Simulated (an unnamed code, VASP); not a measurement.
# MoS2: VASP beside the unnamed code, part 2 of 2

Aim: how closely do two programs agree when they are given the same cell, functional and k mesh? The cell is taken from a series of runs on this material, whose earlier steps may have relaxed, scaled, displaced or heated it; both programs get it as it stands.

VASP 6.6.1 and the unnamed code.

So far: The starting structure; VASP: zone-centre phonons, PBEsol, pair 1.

## Step 3: unnamed code: zone-centre phonons, PBEsol, pair 1

Level of this step: the unnamed code beside VASP: Kohn-Sham DFT, plane waves, PBEsol (unnamed code).

The unnamed code runs on its PAW soft_1 files.

The same cell, functional, mesh and smearing now go to the unnamed code, which takes its cutoff from its data sets.

Input file input.yaml:

```yaml
crystal:
  lattice:
    - [3.112039593, 0.0, 0.0]
    - [-1.5560197965, 2.6412032382, 0.0]
    - [0.0, 0.0, 29.504]
  atoms:
    - { symbol: Mo, position: [0.0, 0.0, 0.3389370933] }
    - { symbol: S, position: [0.3356763018, 0.6713526035, 0.3939246896] }
    - { symbol: S, position: [0.6643236982, 0.3286473965, 0.283949497] }
  periodic: [true, true, false]
kpoints:
  mp_grid: { grid: [15, 15, 1] }
hamiltonian:
  xc: pbesol
  pseudopotentials: { kind: paw, paw: { folder: soft_1 }, xc_functional: pbe }
scf:
  occupations: { method: methfessel_paxton, width: 0.2 }
output:
  eigenvalues: true
phonons:
  method: dfpt
```

On the command line:

```sh
$ dft run input.yaml --threads 4 --pin off --max-ram 16384MiB --backend cpu --events-out ev --progress --plain --runs-dir out
```

Numbers of over 12 decimals in the logs are rounded to 6 here.

Output:

```text
Warning: crystal.symmetry: narrowed to the stabiliser of the run's FFT grids — unitary ops 4 → 2. A phonons.method: dfpt run fills in the rows of the dynamical matrix that it does not solve by its symmetry operations, which is exact only for operations that map its FFT grids onto themselves: filled in by any other, the frequencies could depend on the order in which like atoms are typed, or, by more than the grids' own error, on where the crystal sits among the grids' points. Excluded: 2 operations. The run can therefore solve more perturbations, solve them on more k-points, or both, and cost more. [rest of the remark cut]
Engine: dft, aarch64-unknown-linux-gnu
Pseudopotentials: kind: paw
Pseudopotential: Mo, paw, valence charge 14, recommended cutoff 420 eV (normal), soft_1/Mo.paw
Pseudopotential: S, paw, valence charge 6, recommended cutoff 420 eV (normal), soft_1/S.paw
Functional definition: PBEsol
  exchange = pbesol_x
  correlation = pbesol_c
Crystal: 3 atoms, lattice volume = 242.509 Å³
Basis set: ecut = 420 eV, 4719 PW (Γ), exchange–correlation on 48×48×400 points (8 copies of the dense FFT grid, shifted against one another)
Bands: 17, of which v1, the nominal top of the filled ones, is band 13 counted from 1 (12 counted from 0)
Symmetry: 4 space group operations
k-points: 64 of 225 (irreducible under 2 space group operations, time reversal used)
Non-local potential: Mo, projectors of the file, l = 0: 3, l = 1: 2, l = 2: 2, l = 3: 1
Non-local potential: S, projectors of the file, l = 0: 2, l = 1: 2, l = 2: 1
PAW form: soft (Blöchl's): semilocal exchange-correlation on the pseudo side does not see the compensation charge
PAW frozen core: Mo, regenerated for the run's functional, and the local potential with it (the file was generated under x = pbe(κ = 0.804, μ = 0.219515), c = pbe(β = 0.066725))
PAW frozen core: S, regenerated for the run's functional, and the local potential with it (the file was generated under x = pbe(κ = 0.804, μ = 0.219515), c = pbe(β = 0.066725))
PAW one-centre angular grid: Mo, 590 points (default); XC on 64 Gauss nodes
PAW one-centre angular grid: S, 110 points (default); XC on 64 Gauss nodes
Initial density: superposition of atomic densities (neutral atoms: chi_scale 0, normalization atom)
Initial wavefunctions: pseudopotential atomic-orbital guess
Functional: x = pbesol(κ = 0.804, μ = 0.123457), c = pbesol(β = 0.046)
SCF iter   1: F=—  HF=-6670.734872 eV  |F-HF|=—  |Δ(HF+E_count)|=         —  Δρ=4.07e-2  dr2=6.34e0  ethr=3.10e-3  ⟨swp⟩=16.2  Hψ=12062  notcnv=0
preconditioner: auto → LDOS  [metal: Δε(μ)=0.053 eV  Ē_g=8.869 eV  σ=0.200 eV  W_gap=0.22  n_scr=16 (ndim 8)  ℏωp=10.1 eV  f_vac=0.751  D(μ)=1.44/eV (n_scr^D=8)  β→1.0]
SCF iter   2: F=—  HF=-6669.853955 eV  |F-HF|=—  |Δ(HF+E_count)|=   8.81e-1  S|Δr|=    0.00e0  Δρ=2.78e-2  dr2=2.11e0  ethr=3.10e-3  ⟨swp⟩=4.7  Hψ=4024  notcnv=0
SCF iter   3: F=—  HF=-6669.324858 eV  |F-HF|=—  |Δ(HF+E_count)|=   5.29e-1  S|Δr|=    0.00e0  Δρ=4.99e-3  dr2=8.49e-2  ethr=3.10e-3  ⟨swp⟩=3.4  Hψ=3155  notcnv=0
SCF iter   4: F=—  HF=-6669.307960 eV  |F-HF|=—  |Δ(HF+E_count)|=   1.69e-2  S|Δr|=    0.00e0  Δρ=6.41e-4  dr2=1.14e-3  ethr=3.26e-4  ⟨swp⟩=3.6  Hψ=2765  notcnv=0
SCF iter   5: F=—  HF=-6669.308261 eV  |F-HF|=—  |Δ(HF+E_count)|=   3.01e-4  S|Δr|=    0.00e0  Δρ=2.43e-4  dr2=3.32e-4  ethr=4.38e-6  ⟨swp⟩=3.5  Hψ=2634  notcnv=0
SCF iter   6: F=—  HF=-6669.308249 eV  |F-HF|=—  |Δ(HF+E_count)|=   1.18e-5  S|Δr|=    0.00e0  Δρ=5.39e-5  dr2=3.90e-6  ethr=1.28e-6  ⟨swp⟩=3.3  Hψ=1977  notcnv=0
SCF iter   7: F=—  HF=-6669.308259 eV  |F-HF|=—  |Δ(HF+E_count)|=   1.01e-5  S|Δr|=    0.00e0  Δρ=1.48e-5  dr2=4.80e-7  ethr=1.50e-8  ⟨swp⟩=3.9  Hψ=2872  notcnv=0
SCF iter   8: F=—  HF=-6669.308178 eV  |F-HF|=—  |Δ(HF+E_count)|=   8.05e-5  S|Δr|=    0.00e0  Δρ=3.21e-6  dr2=2.04e-8  ethr=1.85e-9  ⟨swp⟩=3.6  Hψ=2516  notcnv=0
SCF iter   9: F=—  HF=-6669.308178 eV  |F-HF|=—  |Δ(HF+E_count)|=   4.21e-8  S|Δr|=    0.00e0  Δρ=7.22e-7  dr2=1.41e-9  ethr=7.86e-11  ⟨swp⟩=4.0  Hψ=2570  notcnv=0
SCF iter  10: F=—  HF=-6669.308178 eV  |F-HF|=—  |Δ(HF+E_count)|=   3.58e-9  S|Δr|=    0.00e0  Δρ=1.08e-7  dr2=2.53e-11  ethr=5.42e-12  ⟨swp⟩=3.2  Hψ=2411  notcnv=0
SCF iter  11: F=-6669.308178 eV  HF=-6669.308178 eV  |F-HF|=1.63e-10  |Δ(HF+E_count)|=   1.05e-9  S|Δr|=    0.00e0  Δρ=3.35e-8  dr2=3.86e-12  ethr=1.00e-12  ⟨swp⟩=16.1  Hψ=10502  notcnv=0
SCF 1 converged in 11 iterations: F = -6669.308178 eV  dr2 = 3.86e-12
  greatest PAW one-centre occupation: 0.999 electrons in one spin orbital (limit 2), on the Mo atom at site 0 (counted from 0), in its partial waves of l = 0
DFPT response loops at Γ: preconditioner auto → none (partly filled bands, converged f_vac=0.758); β = 0.50; Broyden in place of MSR1
SCF converged after 11 iterations
Stability not checked: this state was not tested for a lower state beside it, because cold or Methfessel-Paxton smearing, or corrected tetrahedra, fill the levels in a way that the test cannot read (fill_not_monotonic; see scf.lower_state_search)
Free energy (F): -6669.308178 eV
Harris-Foulkes:  -6669.308178 eV  (|F-HF|=1.63e-10)
Internal energy: -6669.309211 eV  (E = F + TS)
E sigma→0 (E₀):  -6669.308436 eV
Entropy (-TS):   0.001032 eV (0.344 meV/atom)
Fermi energy:    -5.086284 eV
--- Per-component energies (eV) ---
  E_band       = -577.079611
  E_kinetic    = 635.009023
  E_local      = -45738.214795  (includes V_loc(G=0)·N_el)
  E_nonlocal   = 219.468494
  E_hartree    = 22435.824228
  E_xc         = -351.704015
  E_vxc        = -384.998527  (∫ρ·V_xc dr)
  E_paw        = -4338.737574  (= ΣΔE_a)
  E_vpaw       = -179.992530  (= ΣTr[D̂ρ^β])
  E_aug_tail   = 0.000042  (compensation charges beyond the density's cutoff)
  E_ewald      = 20468.712188
  E_core_change = 0.333199  (= ΣΔE_core)
  E_smearing   = 0.001032  (= −TS)
  E_closure    = -0.000000  (closes the sum)
  Σ components = -6669.308178   (vs F -6669.308178, Δ=0.00e0)
--- Band table (eV; the first three rows and the last of 64) ---
  k-point 0: bands = [... 9 lower, -8.3825, -6.4711, -6.0142, -5.7970, -5.0119, -4.8467, -1.7692, -1.6945]
  k-point 1: bands = [... 9 lower, -7.9575, -6.5375, -6.2739, -6.0892, -4.8349, -4.7837, -1.9651, -1.8135]
  k-point 2: bands = [... 9 lower, -7.7391, -7.1320, -6.6877, -6.2977, -4.8120, -4.4545, -2.4588, -1.8837]
  k-point 63: bands = [... 9 lower, -9.3350, -9.0745, -8.0456, -5.4472, -4.8954, -3.1699, -2.8983, -0.9803]
--- Phonons (Γ-DFPT): 9 representative perturbations + reference, on 64 of 225 k-points (Σ response iterations 42) ---
  ASR residual: 7.309e-5 → 0.000e0 eV/Å²; symmetrization residual: 6.127e-6 eV/Å²
  The last average, over the group as it would stand without the narrowing to the FFT grids, took up to 2.800e-6 eV/Å² of the zone centre's force constants
  ASR residual per site (eV/Å²): 7.31e-5 1.58e-5 1.97e-5
  Γ frequencies (cm⁻¹): 0.00 0.00 0.00 246.97 261.21 264.11 266.45 375.50 400.96
  non-analytic LO–TO correction: not included (Born effective charges unavailable; polar crystals: no LO–TO splitting at Γ)
```

Elapsed: 66 s, on 4 threads of Arm Neoverse V2, shared host; peak memory 1.2 GiB.

Reading the cycles: dr2 is the Hartree energy of the density residual (eV), the measure of convergence; HF is the Harris–Foulkes estimate of the energy, which meets the free energy F at convergence.

## Step 4: Side by side

Known differences besides the potentials themselves: the unnamed code cuts the interaction across the vacuum, VASP repeats the sheet without a dipole correction; the cutoff is 420 eV in the unnamed code and 500 eV in VASP; the unnamed code makes its cores anew for this functional, VASP keeps those of its PBE data sets. Total energies have different zeros and are not compared.

The two programs side by side:

```tsv
quantity	unnamed code	VASP	difference
optical mode 1 (cm⁻¹)	247.0	246.7	+0.10 %
optical mode 2 (cm⁻¹)	261.2	260.9	+0.14 %
optical mode 3 (cm⁻¹)	264.1	263.9	+0.09 %
optical mode 4 (cm⁻¹)	266.4	266.3	+0.05 %
optical mode 5 (cm⁻¹)	375.5	375.0	+0.12 %
optical mode 6 (cm⁻¹)	401.0	401.2	-0.05 %
```

Modes are paired by rising frequency, not by their patterns, so a pair may set unlike modes beside each other; they are those without the splitting of longitudinal modes. Where the cell holds vacuum, a pressure given here is an average over it and none of the material.

## Step 5: unnamed code: zone-centre phonons, PBEsol, pair 2

Second derivatives magnify differences that forces hide, and they need a tight electronic threshold.

The cell is taken from a series of runs on this material, whose earlier steps may have relaxed, scaled, displaced or heated it; both programs get it as it stands.

input.yaml, the sections that differ from step 3:

```yaml
crystal:
  lattice:
    - [3.0809191971, 0.0, 0.0]
    - [-1.5404595985, 2.6951053451, 0.0]
    - [0.0, 0.0, 29.504]
  atoms:
    - { symbol: Mo, position: [0.0, 0.0, 0.3389370933] }
    - { symbol: S, position: [0.3321699273, 0.6643398546, 0.3936663102] }
    - { symbol: S, position: [0.6678300727, 0.3356601454, 0.2842078764] }
  periodic: [true, true, false]
# kpoints, hamiltonian, scf, output, phonons: as in step 3
```

Output:

```text
[...]
Crystal: 3 atoms, lattice volume = 244.984 Å³
Basis set: ecut = 420 eV, 4779 PW (Γ), exchange–correlation on 48×48×400 points (8 copies of the dense FFT grid, shifted against one another)
Bands: 17, of which v1, the nominal top of the filled ones, is band 13 counted from 1 (12 counted from 0)
Symmetry: 4 space group operations
[...]
k-point 2: bands = [... 9 lower, -7.8232, -7.2400, -6.5395, -6.3697, -4.8541, -4.3840, -2.5289, -1.8544]
  k-point 63: bands = [... 9 lower, -9.2834, -9.0404, -8.0632, -5.4772, -4.9399, -3.1316, -2.8785, -0.9565]
[...]
ASR residual: 1.317e-4 → 0.000e0 eV/Å²; symmetrization residual: 1.470e-5 eV/Å²
[...]
ASR residual per site (eV/Å²): 1.32e-4 2.08e-5 2.39e-5
  Γ frequencies (cm⁻¹): 0.00 0.00 0.00 245.64 251.96 263.59 264.69 369.26 400.81
[...]
[key lines of the parts left out:]
SCF converged after 11 iterations
Free energy (F): -6669.317465 eV
Fermi energy:    -5.079886 eV
```

It took 68 s on 4 threads of Arm Neoverse V2, shared host; peak memory 1.2 GiB.

## Step 6: VASP: zone-centre phonons, PBEsol, pair 2

The same cell, functional, mesh and smearing now go to VASP, with its own data sets.

Input file INCAR:

```
SYSTEM = MoS2
PREC = Accurate
ENCUT = 500
EDIFF = 1E-08
NELM = 120
ISMEAR = 1
SIGMA = 0.2
LREAL = .FALSE.
ALGO = Normal
GGA = PS
NBANDS = 19
LASPH = .TRUE.
LORBIT = 11
LWAVE = .FALSE.
LCHARG = .FALSE.
ISIF = 2
IBRION = 8
GGA_COMPAT = .FALSE.
NELMDL = -8
KPAR = 2
```

Input file POSCAR:

```
MoS2
1.0
    3.0809191971      0.0000000000      0.0000000000
   -1.5404595985      2.6951053451      0.0000000000
    0.0000000000      0.0000000000     29.5040000000
Mo S
1 2
Direct
    0.0000000000      0.0000000000      0.3389370933
    0.3321699273      0.6643398546      0.3936663102
    0.6678300727      0.3356601454      0.2842078764
```

Input file KPOINTS:

```
Automatic mesh
0
Gamma
15 15 1
0 0 0
```

PAW data sets: Mo_sv and S (PBE family, release 64).

On the command line:

```sh
$ mpirun -np 2 vasp_std
```

Output:

```text
[banner, memory and clock lines left out]
running    2 mpi-ranks, on    1 nodes
[...]
[... a notice as in an earlier step ...]

 LDA part: xc-table for (Slater+PW92), standard interpolation
 POSCAR, INCAR and KPOINTS ok, starting setup
[...]
entering main loop
       N       E                     dE             d eps       ncg     rms          rms(c)
DAV:   1     0.151443256787E+03    0.15144E+03   -0.12840E+04  3416   0.101E+03
DAV:   2    -0.111295719947E+02   -0.16257E+03   -0.15921E+03  3463   0.219E+02
DAV:   3    -0.238754756021E+02   -0.12746E+02   -0.12651E+02  3280   0.568E+01
DAV:   4    -0.240514327372E+02   -0.17596E+00   -0.17464E+00  3313   0.732E+00
[...]
DAV:  28    -0.225658423490E+02   -0.64316E-07    0.36178E-10  1996   0.584E-05    0.104E-05
DAV:  29    -0.225658423655E+02   -0.16457E-07    0.52305E-10  1720   0.311E-05    0.555E-06
DAV:  30    -0.225658423669E+02   -0.14770E-08    0.60959E-10  1627   0.124E-05
   1 F= -.22565842E+02 E0= -.22565823E+02  d E =-.586441E-04
[...]
RMM:  17    -0.904113985228E-01   -0.25316E-08    0.10941E-07  3449   0.272E-05    0.190E-07
RMM:  18    -0.904113969859E-01    0.15368E-08    0.13148E-07  3211   0.269E-05    0.132E-07
RMM:  19    -0.904113967303E-01    0.25568E-09    0.11887E-07  2966   0.268E-05    0.679E-08
 first order change of Fermi-energy   0.13410E-01
 force on displaced ion       2 direction 2 :  -0.000  -6.212   0.084
 Linear response progress:
  Degree of freedom:   6/  6
       N       E                     dE             d eps       ncg     rms          rms(c)
RMM:   1    -0.178415515030E+00   -0.17842E+00   -0.12726E-01  6112   0.189E+00
RMM:   2    -0.160326772365E+00    0.18089E-01   -0.14911E-02  4055   0.627E-01    0.370E-01
RMM:   3    -0.160494063289E+00   -0.16729E-03   -0.97483E-04  3909   0.179E-01    0.261E-01
RMM:   4    -0.160908246366E+00   -0.41418E-03   -0.72429E-04  3784   0.154E-01    0.889E-02
[...]
RMM:  24    -0.160678871044E+00   -0.47562E-10    0.12102E-06  3235   0.437E-05    0.216E-07
RMM:  25    -0.160678871124E+00   -0.79786E-10    0.11561E-06  3004   0.436E-05    0.156E-07
RMM:  26    -0.160678871382E+00   -0.25782E-09    0.12040E-06  3053   0.436E-05    0.617E-08
 first order change of Fermi-energy  -0.61650E+00
 force on displaced ion       2 direction 3 :   0.000   0.092 -13.686
 Linear response finished
```

Parts of OUTCAR (step 6):

```text
  Total        0.5825626     -0.0564202     -0.0138096     -0.0000000      0.0001530      0.0000000
  in kB        3.8099234     -0.3689844     -0.0903140     -0.0000000      0.0010007      0.0000000
  external PRESSURE =       1.1168750 kB  Pullay stress =       0.0000000 kB

 POSITION                                       TOTAL-FORCE (eV/Angst)
 -----------------------------------------------------------------------------------
      0.00000      0.00000     10.00000         0.000000     -0.000000      0.000000
      0.00000      1.79047     11.61473        -0.000000     -0.000029      0.003062
      1.54046      0.90464      8.38527         0.000000      0.000029     -0.003062
 -----------------------------------------------------------------------------------
    total drift:                                0.000000      0.000000      0.000000

[... 1 part as in an earlier step ...]

[... 1 further part left out ...]
```

## Step 7: Differences

Compared:

```tsv
quantity	unnamed code	VASP	difference
optical mode 1 (cm⁻¹)	245.6	245.5	+0.05 %
optical mode 2 (cm⁻¹)	252.0	251.7	+0.09 %
optical mode 3 (cm⁻¹)	263.6	263.2	+0.14 %
optical mode 4 (cm⁻¹)	264.7	264.3	+0.15 %
optical mode 5 (cm⁻¹)	369.3	368.6	+0.19 %
optical mode 6 (cm⁻¹)	400.8	401.0	-0.04 %
```

Modes are paired by rising frequency, not by their patterns, so a pair may set unlike modes beside each other; they are those without the splitting of longitudinal modes. Where the cell holds vacuum, a pressure given here is an average over it and none of the material.

## Step 8: Outcome

```json
{
 "r.m.s. difference of the optical zone-centre modes, each program's sorted by frequency (zone-centre phonons, PBEsol, pair 1)": "0.30 cm⁻¹",
 "r.m.s. difference of the optical zone-centre modes, each program's sorted by frequency (zone-centre phonons, PBEsol, pair 2)": "0.38 cm⁻¹"
}
```

The r.m.s. difference of the optical zone-centre modes, each program's sorted by frequency is 0.30 cm⁻¹ (zone-centre phonons, PBEsol, pair 1). Such differences can come from data sets, numerical settings and the points named under the comparisons, not from the functional's error against experiment.

[Lines on the potential files, build, host, timing and source positions are cut from VASP's logs without a mark.]

[Logs are printed without paths, hosts, clocks, repeated set-up lines and the standing remarks that a program may print on its own settings, such as how far it seeks lower states.]

[Hosts, paths, dates, database ids (printed as entryN), source tags and the programs' standing remarks are cut or masked in the printed files.]

[VASP runs that did not converge can be left out without a line of their own.]
